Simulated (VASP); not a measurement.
VASP runs on YSi (space group Cmcm) share one base input (LDA (Ceperley-Alder, Perdew-Zunger), plane waves, VASP's LDA PAW potentials (set 64)) and change the settings named in each case.

File POSCAR:
```
YSi
1
    2.1433000000    -5.2837750000     0.0000000000
    2.1433000000     5.2837750000     0.0000000000
    0.0000000000     0.0000000000     3.8336500000
Y Si
2 2
Direct
  0.1406300000   0.8593700000   0.2500000000
  0.8593700000   0.1406300000   0.7500000000
  0.4244800000   0.5755200000   0.2500000000
  0.5755200000   0.4244800000   0.7500000000
```

### INCAR
```
SYSTEM = YSi
PREC = Accurate; ENCUT = 300; LREAL = F
LASPH = T
EDIFF = 1E-6; NELM = 100; ALGO = Normal
LMAXMIX = 4
ISMEAR = -1; SIGMA = 0.1
ISIF = 2
LWAVE = F; LCHARG = F
```

### KPOINTS
```
kpoints
0
Gamma
  6 6 6
0 0 0
```

POTCAR, in this order: Y_sv Si (LDA.64 set). Program: vasp_std.

```json
[
 {"change": "base run", "E(σ→0) (eV/atom)": "-7.3652", "pressure (GPa)": "-4.89", "largest force (eV/Å)": "0.103", "−TS (eV)": "-0.0898"},
 {"change": "GGA = PS, POTCAR Y_sv Si (PBE.64 set)", "E(σ→0) (eV/atom)": "-7.1975", "pressure (GPa)": "-2.82", "largest force (eV/Å)": "0.074", "−TS (eV)": "-0.0886"},
 {"change": "GGA_COMPAT = .FALSE., LNONCOLLINEAR = .TRUE., LSORBIT = .TRUE., MAGMOM = 0.0 0.0 0.0 0.0 0.0 0.0 0.0 0.0 0.0 0.0 0.0 0.0, program vasp_ncl", "E(σ→0) (eV/atom)": "-7.3910", "pressure (GPa)": "-4.88", "largest force (eV/Å)": "0.104", "−TS (eV)": "-0.0899"},
 {"change": "KPOINTS 4×4×4 Γ-centred mesh", "E(σ→0) (eV/atom)": "-7.3751", "pressure (GPa)": "-4.90", "largest force (eV/Å)": "0.136", "−TS (eV)": "-0.0603"}
]
```
 Energies of different potentials or functionals have different zeros.  At 300 eV the pressure can carry a Pulay error.

Left out are runs that ran out of time, are held back, or changed the cell or the kind of run, fixed moments of cells without a moment, rows past the twelfth, gaps on odd meshes, pressures of charged cells and columns that move by less than the noise.

The structure comes from a computed database's YSi entry (Cmcm); how it stands against other phases isn't given here. The cell was not relaxed at this level, forces remain on its atoms.
